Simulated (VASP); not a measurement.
Input:

```xyz
8
Lattice="2.9909 0.0000 0.0000 0.0000 2.9909 0.0000 0.0000 0.0000 8.4493" Properties=species:S:1:pos:R:3 pbc="T T T"
Mg     1.4954     1.4954     6.3421
Mg     1.4954     1.4954     2.1073
Mg     2.9909     2.9909     4.2247
Zn     2.9909     2.9909     0.0000
O      2.9909     2.9909     2.1347
O      2.9909     2.9909     6.3146
O      1.4954     1.4954     0.0000
O      1.4954     1.4954     4.2247
```

The numbers are results of PBEsol GGA, VASP's PBE PAW potentials (set 64) (plane waves; VASP), not measurements. Settings: 520 eV cut-off, 9×9×4 Γ-centred mesh, Gaussian smearing of 0.010 eV, potentials Mg Zn O.

Problem. Give the direction-averaged independent-particle dielectric function (no local fields, no excitons; a broadening of 0.1 eV leaves a tail below the gap, and fine structure carries the noise of the k-mesh).

Solution. 
| ħω (eV) | ε₁ | ε₂ |
|---|---|---|
| 0.00 | 3.73 | 0.00 |
| 0.40 | 3.74 | 0.00 |
| 0.90 | 3.76 | 0.01 |
| 1.40 | 3.81 | 0.01 |
| 1.90 | 3.89 | 0.02 |
| 2.40 | 4.02 | 0.03 |
| 2.90 | 4.21 | 0.05 |
| 3.40 | 4.62 | 0.24 |
| 3.90 | 4.89 | 0.55 |
| 4.40 | 4.38 | 1.29 |
| 4.90 | 4.47 | 1.25 |
| 5.40 | 4.04 | 1.59 |
| 5.90 | 4.57 | 2.03 |
| 6.40 | 3.64 | 1.51 |
| 6.90 | 4.78 | 2.40 |
| 7.40 | 4.27 | 3.11 |
| 7.90 | 4.04 | 2.81 |
| 8.40 | 2.67 | 3.70 |
| 8.90 | 2.61 | 3.31 |
| 9.40 | 2.56 | 2.72 |
| 9.90 | 2.56 | 2.82 |
| 10.40 | 3.11 | 2.88 |
| 10.90 | 2.98 | 3.43 |
| 11.40 | 2.44 | 5.27 |
ε₂ has peaks at 6.1 eV (height 2.7) and 8.3 eV (height 4.2), but is higher still at the table's upper end (5.27 at 11.40 eV), so its main maximum isn't settled by this range; ε₁(0) averages 3.73, so the electronic refractive index below the gap tends to √3.73 = 1.93.

The structure comes from a computed database's Mg3ZnO4 entry (P4/mmm); how it stands against other phases isn't given here. It was relaxed first.
